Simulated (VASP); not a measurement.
Calculation: LDA (Ceperley-Alder, Perdew-Zunger), VASP's LDA PAW potentials (set 64) (plane waves; VASP).

VASP input:

**POSCAR**
```
MnS
1
    4.9089082456     2.4497614510     2.4497614510
    2.4497614510     4.9089082456     2.4497614510
    2.4497614510     2.4497614510     4.9089082456
Mn S
2 2
Direct
  1.0000000000   1.0000000000   0.0000000000
  0.5000000000   0.5000000000   0.5000000000
  0.2500000000   0.2500000000   0.2500000000
  0.7500000000   0.7500000000   0.7500000000
```

**INCAR**
```
SYSTEM = MnS
PREC = Accurate
ENCUT = 520
EDIFF = 1E-7
NELM = 100
ALGO = Normal
LREAL = .FALSE.
LASPH = .TRUE.
ISMEAR = 0
SIGMA = 0.05
LMAXMIX = 4
ISPIN = 2
MAGMOM = 3.7 -3.7 0.0 0.0
LORBIT = 11
LWAVE = .FALSE.
LCHARG = .FALSE.
ICHARG = 11
```

File KPOINTS:
```
k-points along high-symmetry lines
12
Line-mode
Reciprocal
  0.000000   0.000000   0.000000 ! GAMMA
  0.500000   0.500000   0.500000 ! T

  0.500000   0.500000   0.500000 ! T
  0.812500   0.187500   0.500000 ! H_2

  0.500000  -0.187500   0.187500 ! H_0
  0.500000  -0.000000  -0.000000 ! L

  0.500000  -0.000000  -0.000000 ! L
  0.000000   0.000000   0.000000 ! GAMMA

  0.000000   0.000000   0.000000 ! GAMMA
  0.343750  -0.343750   0.000000 ! S_0

  0.656250  -0.000000   0.343750 ! S_2
  0.500000   0.000000   0.500000 ! F

  0.500000   0.000000   0.500000 ! F
  0.000000   0.000000   0.000000 ! GAMMA
```

POTCAR, in this order: Mn_pv S (LDA.64 set). Program: vasp_std. Read from the step before: CHGCAR.

Output of the run:

### OSZICAR
```
       N       E                     dE             d eps       ncg     rms          rms(c)
DAV:   1     0.378916395803E+03    0.37892E+03   -0.21739E+04  8040   0.185E+03
DAV:   2     0.842400918755E-01   -0.37883E+03   -0.37362E+03  7875   0.501E+02
DAV:   3    -0.280198396644E+02   -0.28104E+02   -0.27605E+02 10535   0.131E+02
DAV:   4    -0.289532635203E+02   -0.93342E+00   -0.90659E+00  8411   0.214E+01
DAV:   5    -0.289822101240E+02   -0.28947E-01   -0.26298E-01  9677   0.377E+00
DAV:   6    -0.289827748024E+02   -0.56468E-03   -0.56465E-03  8984   0.601E-01
DAV:   7    -0.289827977750E+02   -0.22973E-04   -0.22972E-04 10646   0.122E-01
DAV:   8    -0.289827985577E+02   -0.78263E-06   -0.78171E-06  9198   0.191E-02
DAV:   9    -0.289827985962E+02   -0.38530E-07   -0.40107E-07  7977   0.390E-03
   1 F= -.28982799E+02 E0= -.28982245E+02  d E =-.110796E-02  mag=    -0.0000
```

OUTCAR:
```



 magnetization (x)

# of ion       s       p       d       tot
------------------------------------------
    1        0.008   0.007   3.604   3.619
    2       -0.008  -0.007  -3.604  -3.619
    3        0.000   0.000   0.000   0.000
    4        0.000   0.000   0.000   0.000
--------------------------------------------------
tot          0.000   0.000   0.000   0.000
```
(Selected blocks of OUTCAR.)

**OUTCAR**
```
 val. band max:        8.3980769996   @ k =   0.5000  -0.0341   0.0341

 cond. band min:       8.4488703392   @ k =   0.4091   0.4091   0.4091



 spin component 1

 k-point     1 :       0.0000    0.0000    0.0000
  band No.  band energies     occupation
      1     -41.2500      1.00000
      2     -41.2500      1.00000
      3     -41.2013      1.00000
      4     -37.5748      1.00000
      5     -37.5748      1.00000
      6     -37.4889      1.00000
      7      -7.0868      1.00000
      8      -5.2230      1.00000
      9       0.6193      1.00000
     10       3.5798      1.00000
     11       3.5798      1.00000
     12       5.6242      1.00000
     13       5.6242      1.00000
     14       5.8339      1.00000
     15       6.6310      1.00000
     16       6.6310      1.00000
     17       6.6585      1.00000
     18       6.7226      1.00000
     19       6.7226      1.00000
     20       8.7757      0.00000
     21       8.7757      0.00000
     22       8.9922      0.00000
     23      11.2194      0.00000

 k-point     2 :       0.0455    0.0455    0.0455
  band No.  band energies     occupation
      1     -41.2500      1.00000
      2     -41.2500      1.00000
      3     -41.2013      1.00000
      4     -37.5748      1.00000
      5     -37.5748      1.00000
      6     -37.4889      1.00000
      7      -7.0800      1.00000
      8      -5.2374      1.00000
      9       0.6452      1.00000
     10       3.5849      1.00000
     11       3.5849      1.00000
     12       5.6249      1.00000
     13       5.6249      1.00000
     14       5.8091      1.00000
     15       6.4599      1.00000
     16       6.4599      1.00000
     17       6.6374      1.00000
     18       6.8979      1.00000
     19       6.8979      1.00000
     20       8.7729      0.00000
     21       8.7729      0.00000
     22       8.9897      0.00000
     23      11.2022      0.00000

...
```

The density is held fixed in this step, so its total energy and stress have no physical meaning. The occupations and site moments come from the k-points of the path alone.

At this level and geometry the compound is a metal: bands 18 and 19 are full at Γ but mostly empty near T. The "val. band max" and "cond. band min" above are only the levels nearest the Fermi level on the path, and their difference is not a band gap.

The compound is MnS in the rock salt, AFM-II order structure. It was relaxed first, which changed the volume by -17 %.
